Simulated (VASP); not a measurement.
**Ga4As3Sb (ordered alloy cell): computed properties**

Level of theory: PBEsol GGA, VASP's PBE PAW potentials (set 64) (plane waves; VASP).

```yaml
space_group: Amm2 (38)
cell: a = 4.0795 Å, b = 8.1804 Å, c = 11.5693 Å, α = 90.00°, β = 90.00°, γ = 90.00°
volume_per_atom: 24.13 Å³/atom
band gap (over mesh and band path): 0.01 eV
smallest direct gap (over mesh and band path): 0.11 eV
band_edge_character: indirect, Σ0-Γ at 0.86 to Γ
density: 5.38 g/cm³
```

```yaml
crystal:
  lattice:
    - [-0.00759, 5.77681, 5.78467]
    - [5.77681, -0.00759, 5.78467]
    - [2.88461, 2.88461, 0.00000]
  atoms:
    - { symbol: Ga, position: [0.99004, 0.99004, 0.01991] }
    - { symbol: Ga, position: [0.99432, 0.51394, 0.99173] }
    - { symbol: Ga, position: [0.51394, 0.99432, 0.99173] }
    - { symbol: Ga, position: [0.50081, 0.50081, 0.99838] }
    - { symbol: Sb, position: [0.12576, 0.12576, 0.24847] }
    - { symbol: As, position: [0.12510, 0.62483, 0.25007] }
    - { symbol: As, position: [0.62483, 0.12510, 0.25007] }
    - { symbol: As, position: [0.62518, 0.62518, 0.24963] }
```

Unless said otherwise, spin-orbit coupling is left out, though it shifts the bands of the heavy elements here. PBEsol strongly underestimates the gaps of such semiconductors: the nearly closed, indirect gap is a result of this level, while GaAs and GaSb themselves have direct gaps in experiment.

The structure was generated: Ga4As3Sb was put into an ordered model structure (Amm2), which need not be its known phase. It was relaxed first. Symmetry was kept, so distortions that lower it aren't found.
